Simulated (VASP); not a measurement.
# AlBi2B (P-4m2) in VASP: single point with PBEsol

Aim: the single point of AlBi2B with PBEsol.

Program: VASP 6.6.1. These are calculated values, not measurements. Logs are shortened: lines on timing, memory, paths and dates and some standing lists are left out, and cuts for length are marked.

### 1 Starting point

The structure is tetragonal, space group P-4m2 (No. 115). Conventional cell: a = 4.140 Å, b = 4.140 Å, c = 5.854 Å, α = 90.00°, β = 90.00°, γ = 90.00°. Around B (site symmetry -4m2) lie 4 Bi at 2.54 Å. Around Al (site symmetry -4m2) lie 4 Bi at 2.54 Å. Bi (site symmetry 2mm) is surrounded by 2 B at 2.54 Å and 2 Al at 2.54 Å.

The cell was built by a generator and needn't be a form met in nature.

### 2 Single point, PBEsol

Input file INCAR:

```
SYSTEM = AlBi2B
ALGO = Normal ; EDIFF = 1E-7
ENCUT = 520 ; GGA = PS
ISIF = 2 ; ISMEAR = 0
LASPH = .TRUE. ; LCHARG = .TRUE.
LELF = .TRUE. ; LREAL = .FALSE.
LVHAR = .TRUE. ; LWAVE = .FALSE.
NBANDS = 26 ; NELM = 60
PREC = Accurate ; SIGMA = 0.1
```

Input file KPOINTS:

```
k-points
0
G
  4 4 4
  0 0 0
```

Input file POSCAR:

```
AlBi2B
1.0
    4.1396400000      0.0000000000      0.0000000000
    0.0000000000      4.1396400000      0.0000000000
    0.0000000000      0.0000000000      5.8543300000
B Al Bi
1 1 2
Direct
    0.0000000000      0.0000000000      0.0000000000
    0.5000000000      0.5000000000      0.5000000000
    0.0000000000      0.5000000000      0.2500000000
    0.5000000000      0.0000000000      0.7500000000
```

Potentials or basis: VASP PAW PBE potentials, release 64 (B, Al, Bi_d).

On the command line:

```
cat potpaw_PBE.64/B/POTCAR potpaw_PBE.64/Al/POTCAR potpaw_PBE.64/Bi_d/POTCAR > POTCAR
mpirun -np 1 vasp_std > vasp.out
```

OUTCAR:

```text
SYSTEM = AlBi2B
   EDIFF = 1E-7
   ENCUT = 520
   GGA = PS
   ISIF = 2
   ISMEAR = 0
   LASPH = .TRUE.
   LREAL = .FALSE.
   NELM = 60
   PREC = Accurate

 ion  position               nearest neighbor table
   1  0.000  0.000  0.000-   3 2.54   4 2.54   3 2.54   4 2.54
   2  0.500  0.500  0.500-   3 2.54   4 2.54   4 2.54   3 2.54
   3  0.000  0.500  0.250-   1 2.54   2 2.54   1 2.54   2 2.54
   4  0.500  0.000  0.750-   1 2.54   2 2.54   2 2.54   1 2.54

  LATTYP: Found a simple tetragonal cell.
 ALAT       =     4.1396400000
 C/A-ratio  =     1.4142123470

  Lattice vectors:

 A1 = (   4.1396400000,   0.0000000000,   0.0000000000)
 A2 = (   0.0000000000,   4.1396400000,   0.0000000000)
 A3 = (   0.0000000000,   0.0000000000,   5.8543300000)

Analysis of symmetry for initial positions (statically):
=====================================================================
 Subroutine PRICEL returns:
 Original cell was already a primitive cell.

 Routine SETGRP: Setting up the symmetry group for a
 simple tetragonal supercell.

 Subroutine GETGRP returns: Found  8 space group operations
 (whereof  8 operations were pure point group operations)
 out of a pool of 16 trial point group operations.

The static configuration has the point symmetry D_2d.

Analysis of symmetry for dynamics (positions and initial velocities):
=====================================================================
 Subroutine PRICEL returns:
 Original cell was already a primitive cell.

 Routine SETGRP: Setting up the symmetry group for a
 simple tetragonal supercell.

 Subroutine GETGRP returns: Found  8 space group operations
 (whereof  8 operations were pure point group operations)
 out of a pool of 16 trial point group operations.

The dynamic configuration has the point symmetry D_2d.

 Subroutine INISYM returns: Found  8 space group operations
 (whereof  8 operations are pure point group operations),
 and found     1 'primitive' translations

----------------------------------------------------------------------------------------

                                     Primitive cell

  volume of cell :     100.3234

  direct lattice vectors                    reciprocal lattice vectors
     4.139640000  0.000000000  0.000000000     0.241566900  0.000000000  0.000000000
     0.000000000  4.139640000  0.000000000     0.000000000  0.241566900  0.000000000
     0.000000000  0.000000000  5.854330000     0.000000000  0.000000000  0.170813740

  length of vectors
     4.139640000  4.139640000  5.854330000     0.241566900  0.241566900  0.170813740

  position of ions in fractional coordinates (direct lattice)
     0.000000000  0.000000000  0.000000000
     0.500000000  0.500000000  0.500000000
     0.000000000  0.500000000  0.250000000
     0.500000000  0.000000000  0.750000000

  ion indices of the primitive-cell ions
   primitive index   ion index
                 1           1
                 2           2
                 3           3
                 4           4

----------------------------------------------------------------------------------------

 KPOINTS: k-points

Automatic generation of k-mesh.
 Grid dimensions read from file:
 generate k-points for:    4    4    4

 Generating k-lattice:

  Cartesian coordinates                     Fractional coordinates (reciprocal lattice)
     0.060391725  0.000000000  0.000000000     0.250000000  0.000000000  0.000000000
     0.000000000  0.060391725  0.000000000     0.000000000  0.250000000  0.000000000
     0.000000000  0.000000000  0.042703435     0.000000000  0.000000000  0.250000000

  Length of vectors
     0.060391725  0.060391725  0.042703435

  Shift w.r.t. Gamma in fractional coordinates (k-lattice)
     0.000000000  0.000000000  0.000000000

 Subroutine IBZKPT returns following result:
 ===========================================

 Found     18 irreducible k-points:

 Following reciprocal coordinates:
            Coordinates               Weight
  0.000000  0.000000  0.000000      1.000000
  0.250000  0.000000  0.000000      4.000000
  0.500000  0.000000  0.000000      2.000000
  0.250000  0.250000  0.000000      4.000000
  0.500000  0.250000  0.000000      4.000000
  0.500000  0.500000  0.000000      1.000000
[... 10 lines left out ...]
  0.500000  0.250000  0.500000      4.000000
  0.500000  0.500000  0.500000      1.000000
   k-points           NKPTS =     18   k-points in BZ     NKDIM =     18   number of bands    NBANDS=     26
   number of dos      NEDOS =    301   number of ions     NIONS =      4
   total plane-waves  NPLWV =  49152
   dimension x,y,z NGX =    32 NGY =   32 NGZ =   48
   dimension x,y,z NGXF=    64 NGYF=   64 NGZF=   96
   ions per type =               1   1   2
   NGX,Y,Z   is equivalent  to a cutoff of  12.85, 12.85, 13.63 a.u.
   NGXF,Y,Z  is equivalent  to a cutoff of  25.70, 25.70, 27.26 a.u.
 SYSTEM =  AlBi2B
   PREC   = accura    normal or accurate (medium, high low for compatibility)
   ISTART =      0    job   : 0-new  1-cont  2-samecut
   ICHARG =      2    charge: 1-file 2-atom 10-const
   ISPIN  =      1    spin polarized calculation?
   LNONCOLLINEAR =      F non collinear calculations
   LSORBIT =      F    spin-orbit coupling
   LASPH  =      T    aspherical Exc in radial PAW
   ENCUT  =  520.0 eV  38.22 Ry    6.18 a.u.   7.70  7.70 10.89*2*pi/ulx,y,z
   NELM   =     60;   NELMIN=  2; NELMDL= -5     # of ELM steps
   EDIFF  = 0.1E-06   stopping-criterion for ELM
   LREAL  =      F    real-space projection
   EDIFFG = 0.1E-05   stopping-criterion for IOM
   NSW    =      0    number of steps for IOM
   IBRION =     -1    ionic relax: 0-MD 1-quasi-New 2-CG
   NFREE  =      0    steps in history (QN), initial steepest desc. (CG)
   ISIF   =      2    stress and relaxation
   ISYM   =      2    0-nonsym 1-usesym 2-fastsym
   POTIM  = 0.5000    time-step for ionic-motion
   TEBEG  =    0.0;   TEEND  =   0.0 temperature during run
   PSTRESS=    0.0 pullay stress
   NELECT =      36.0000    total number of electrons
   NUPDOWN=      -1.0000    fix difference up-down
   EMIN   =  10.00;   EMAX   =-10.00  energy-range for DOS
   EFERMI =   0.00;   METHOD = LEGACY
   ISMEAR =     0;   SIGMA  =   0.10  broadening in eV -4-tet -1-fermi 0-gaus
   EFERMI_NEDOS =   21; number of points for ismear=-14 and -15
   IALGO  =     38    algorithm
   IMIX   =      4    mixing-type and parameters
     AMIX     =   0.40;   BMIX     =  1.00
     AMIX_MAG =   1.60;   BMIX_MAG =  1.00
  volume/ion in A,a.u.               =      25.08       169.25
  Fermi-wavevector in a.u.,A,eV,Ry     =   1.163344  2.198402 18.413712  1.353370
  Thomas-Fermi vector in A             =   2.299895
   LORBIT       =      0    0 simple, 1 ext, 2 COOP (PROOUT), +10 PAW based schemes
   GGA     = PS    functional components
   LHFCALC =     F    Hartree Fock is set to
   AEXX    =    0.0000 exact exchange contribution
   IVDW    =     0    specifies the selected vdW correction
   LEPSILON=     F    determine dielectric tensor
   LRPA    =     F    only Hartree local field effects (RPA)
 non-spin polarized calculation
 Gauss-broadening in eV      SIGMA  =   0.10
  energy-cutoff  :      520.00
  volume of cell :      100.32
 maximum number of plane-waves:      2725
 NGX is ok and might be reduce to    32
   NGX = 15   NGY = 15   NGZ = 21

 number of electron      35.9999979 magnetization

 Free energy of the ion-electron system (eV)
  ---------------------------------------------------
  ext. energy  EPLUGINS =         0.00000000
  ---------------------------------------------------
  free energy    TOTEN  =       -16.64274680 eV

  energy without entropy =      -16.63946546  energy(sigma->0) =      -16.64110613

 E-fermi :   5.8711     XC(G=0):  -9.5918

 val. band max:        5.8247114918   @ k =   0.0000   0.0000   0.0000
 cond. band min:       6.1522917100   @ k =   0.0000   0.0000   0.0000
 fundamental gap:      0.3275802182
 Fermi energy:         5.8711382933

 k-point     1 :       0.0000    0.0000    0.0000
  band No.  band energies     occupation
      1     -16.6855      2.00000
      2     -16.6855      2.00000
      3     -16.6809      2.00000
      4     -16.6618      2.00000
      5     -16.6198      2.00000
      6     -16.6048      2.00000
[... 18 lines left out ...]
     25      11.5136      0.00000
     26      14.7035      0.00000

 k-point     2 :       0.2500    0.0000    0.0000
  band No.  band energies     occupation
      1     -16.6896      2.00000
      2     -16.6822      2.00000
      3     -16.6666      2.00000
      4     -16.6514      2.00000
      5     -16.6135      2.00000
      6     -16.6119      2.00000
[... 18 lines left out ...]
     25      12.4935      0.00000
     26      12.6471      0.00000

 k-point     3 :       0.5000    0.0000    0.0000
  band No.  band energies     occupation
      1     -16.6927      2.00000
      2     -16.6786      2.00000
      3     -16.6565      2.00000
      4     -16.6416      2.00000
      5     -16.6199      2.00000
      6     -16.6096      2.00000
[... 18 lines left out ...]
     25      11.2261      0.00000
     26      12.1292      0.00000

 k-point     4 :       0.2500    0.2500    0.0000
  band No.  band energies     occupation
      1     -16.7033      2.00000
      2     -16.6706      2.00000
      3     -16.6510      2.00000
      4     -16.6411      2.00000
      5     -16.6285      2.00000
      6     -16.6090      2.00000
[... 18 lines left out ...]
     25      11.1510      0.00000
     26      11.9468      0.00000
[... 322 lines left out ...]
      1     -16.6927      2.00000
      2     -16.6810      2.00000
      3     -16.6473      2.00000
      4     -16.6448      2.00000
      5     -16.6193      2.00000
      6     -16.6172      2.00000
[... 18 lines left out ...]
     25      11.4766      0.00000
     26      11.8644      0.00000

 k-point    17 :       0.5000    0.2500    0.5000
  band No.  band energies     occupation
      1     -16.6978      2.00000
      2     -16.6810      2.00000
      3     -16.6384      2.00000
      4     -16.6336      2.00000
      5     -16.6218      2.00000
      6     -16.6176      2.00000
[... 18 lines left out ...]
     25      12.3695      0.00000
     26      12.3878      0.00000

 k-point    18 :       0.5000    0.5000    0.5000
  band No.  band energies     occupation
      1     -16.7016      2.00000
      2     -16.6798      2.00000
      3     -16.6258      2.00000
      4     -16.6203      2.00000
      5     -16.6203      2.00000
      6     -16.6150      2.00000
[... 18 lines left out ...]
     25      11.1519      0.00000
     26      11.5731      0.00000

------------------------ aborting loop because EDIFF is reached ----------------------------------------

  FORCE on cell =-STRESS in cart. coord.  units (eV):
  Direction    XX          YY          ZZ          XY          YZ          ZX
  --------------------------------------------------------------------------------------
  -------------------------------------------------------------------------------------
  Total        3.0533102      3.0533102      1.9979515      0.0000000      0.0000000      0.0000000
  in kB       48.7617370     48.7617370     31.9075299      0.0000000      0.0000000      0.0000000
  external PRESSURE =      43.1436679 kB  Pullay stress =       0.0000000 kB

 VOLUME and BASIS-vectors are now :
 -----------------------------------------------------------------------------
  energy-cutoff  :      520.00
  volume of cell :      100.32
      direct lattice vectors                 reciprocal lattice vectors
     4.139640000  0.000000000  0.000000000     0.241566900  0.000000000  0.000000000
     0.000000000  4.139640000  0.000000000     0.000000000  0.241566900  0.000000000
     0.000000000  0.000000000  5.854330000     0.000000000  0.000000000  0.170813740

 POSITION                                       TOTAL-FORCE (eV/Angst)
 -----------------------------------------------------------------------------------
      0.00000      0.00000      0.00000         0.000000      0.000000      0.000000
      2.06982      2.06982      2.92717         0.000000      0.000000      0.000000
      0.00000      2.06982      1.46358         0.000000      0.000000     -2.693799
      2.06982      0.00000      4.39075         0.000000      0.000000      2.693799
 -----------------------------------------------------------------------------------
    total drift:                                0.000000      0.000000     -0.000000

  FREE ENERGIE OF THE ION-ELECTRON SYSTEM (eV)
  ---------------------------------------------------
  free  energy   TOTEN  =       -16.6427468046 eV

  energy  without entropy=      -16.6394654564  energy(sigma->0) =      -16.64110613
```

Wall time 39 s (1 thread of Intel Xeon Platinum 8488C (Sapphire Rapids), shared host); peak memory 0.23 GiB.

What came out:

```yaml
Free_energy: -16.6427 eV
Pressure: 4.3 GPa
Largest_force: 2.694 eV/Å
Band_gap_on_the_k_mesh: none (metal or under the smearing width)
```

Forces in eV/Å, atoms in the order of the input:
```
B    0.000  0.000  0.000
Al   0.000  0.000  0.000
Bi   0.000  0.000 -2.694
Bi   0.000  0.000  2.694
```

Stress tensor (GPa, compression positive):
```
4.88 0.00 0.00
0.00 4.88 0.00
0.00 0.00 3.19
```

Caveat: the k mesh is coarse (spacing up to 0.38 Å⁻¹), so the values aren't converged; the PAW data sets were made with another functional, which shifts forces and pressure a little; spin-orbit coupling is left out, which moves the levels of the heavy elements.
